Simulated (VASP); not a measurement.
Na5As2S6 (a cell with a defect), 13 atoms in the cell. The cell holds a defect, 13 atoms: a = 6.805 Å, b = 6.843 Å, c = 6.793 Å, α = 104.15°, β = 101.95°, γ = 103.54°. The cell was built by a generator and needn't be a form met in nature.

- Program: VASP 6.6.1
- Task: single point
- Functional: PBE
- Potentials or basis: VASP PAW PBE potentials, release 64 (Na_pv, As, S)
- Cutoff: 520 eV
- k mesh: 3 × 3 × 3
- Occupations: fermi-dirac, width 0.05 eV
- Spin: no spin polarisation
- Dipole correction: no
- Further INCAR settings: ALGO = Fast; EDIFF = 1e-06; NBANDS = 52

Potentials or basis: VASP PAW PBE potentials, release 64 (Na_pv, As, S).

Launch:

```sh
$ cat potpaw_PBE.64/Na_pv/POTCAR potpaw_PBE.64/As/POTCAR potpaw_PBE.64/S/POTCAR > POTCAR
$ mpirun -np 1 vasp_std > vasp.out
```

Hardware: 1 thread of Intel(R) Xeon(R) Platinum 8259CL CPU @ 2.50GHz (Skylake/Cascade Lake), on a shared host.

Q: How long does it take, and how much memory?

A: It took 6.4 min on 1 thread of Intel(R) Xeon(R) Platinum 8259CL CPU @ 2.50GHz (Skylake/Cascade Lake) (shared host), peak memory 0.49 GiB. Counts: scf iterations 16, k points 14.
